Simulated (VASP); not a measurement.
A cell of SrCl$_{2}$ (fluorite) near equilibrium:

```
SrCl2
1.0
    0.00000     3.52283     3.52283
    3.52283     0.00000     3.52283
    3.52283     3.52283     0.00000
Sr Cl
1 2
Direct
  0.00000   0.00000   0.00000
  0.25000   0.25000   0.25000
  0.75000   0.75000   0.75000
```

Calculation: PBE GGA, VASP's PBE PAW potentials (set 64) (plane waves; VASP).

```csv
run,ΔE (meV/atom),σxx,σyy,σzz,"largest shear component, with its sign (GPa)",largest force (eV/Å),gap (eV)
as it is,0.0,-0.02,-0.02,-0.02,0.00,0.000,5.22
after one change,6.1,0.56,2.15,0.56,0.00,0.000,5.18
```
Stress is in GPa, positive when the cell is compressed; gaps are those on the k-mesh, and 0.00 means metallic.

Task: Name the change that produced these shifts.
(A) biaxial strain of -1.5 % in the xy plane
(B) shear strain γ_xy = +4.0 %
(C) uniaxial strain of -3.0 % along y
(D) shear strain γ_yz = +1.5 % with the ions relaxed

Result: C, uniaxial strain of -3.0 % along y

The compound is SrCl2 in the fluorite structure.
